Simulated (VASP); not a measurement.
VASP runs on FeO (space group Fm-3m) share one base input (PBE GGA, plane waves, VASP's PBE PAW potentials (set 64)) and change the settings named in each case.

### POSCAR
```
FeO
1
    4.4369510000     2.2184760000     2.2184760000
    2.2184760000     4.4369510000     2.2184760000
    2.2184760000     2.2184760000     4.4369510000
Fe O
2 2
Direct
  0.0000000000   0.0000000000   0.0000000000
  0.5000000000   0.5000000000   0.5000000000
  0.2500000000   0.2500000000   0.2500000000
  0.7500000000   0.7500000000   0.7500000000
```

KPOINTS:
```
Automatic mesh
0
Gamma
  7 7 7
```

**INCAR**
```
GGA = PE   # PBE
ISMEAR = -1   # Fermi-Dirac
EDIFF = 1E-6
ISPIN = 2   # spin-polarised
LCHARG = F
NELM = 100
ENCUT = 400
ISIF = 2
SIGMA = 0.01
SYSTEM = FeO
LMAXMIX = 4   # l cut-off of mixed one-centre charges
LWAVE = F
PREC = Accurate
LREAL = F   # projection in real space or not
LORBIT = 11   # lm-projected
ALGO = Normal
LASPH = T
MAGMOM = 4.0 -4.0 2*0.0
```

POTCAR, in this order: Fe O (PBE.64 set). Program: vasp_std.

| change | E(σ→0) (eV/atom) | pressure (GPa) | −TS (eV) |
|---|---|---|---|
| base run | -7.4141 | -18.87 | -0.0023 |
| GGA = PS | -7.8203 | -26.37 | -0.0020 |
| KPOINTS 1×1×1 Γ-centred mesh | -6.1162 | -17.70 | 0.0000 |
| LDAU = .TRUE., LDAUJ = 0 0, LDAUL = 2 -1, LDAUTYPE = 2, LDAUU = 8.0 0 | -5.7613 | … | … |

Question: What belongs in the gaps?

Answer: 
- LDAU = .TRUE., LDAUJ = 0 0, LDAUL = 2 -1, LDAUTYPE = 2, LDAUU = 8.0 0, pressure (GPa): -15.70
- LDAU = .TRUE., LDAUJ = 0 0, LDAUL = 2 -1, LDAUTYPE = 2, LDAUU = 8.0 0, −TS (eV): -0.0013

Energies of different potentials or functionals have different zeros.  At 400 eV the pressure can carry a Pulay error.

Left out are runs that ran out of time, are held back, or changed the cell or the kind of run, fixed moments of cells without a moment, rows past the twelfth, gaps on odd meshes, pressures of charged cells and columns that move by less than the noise.

The structure is a typed FeO crystal. The cell was not relaxed at this level, its lattice was scaled by up to 2.5 %. The spin order is the one that the start imposed (antiferromagnetic); others were not tried in this run. With the U, the nonzero −TS shows that the run ended on a metallic solution with partly filled levels. FeO with a U also has an insulating solution with another filling of the Fe d orbitals, which was not sought here, so the +U values belong to the metallic one.
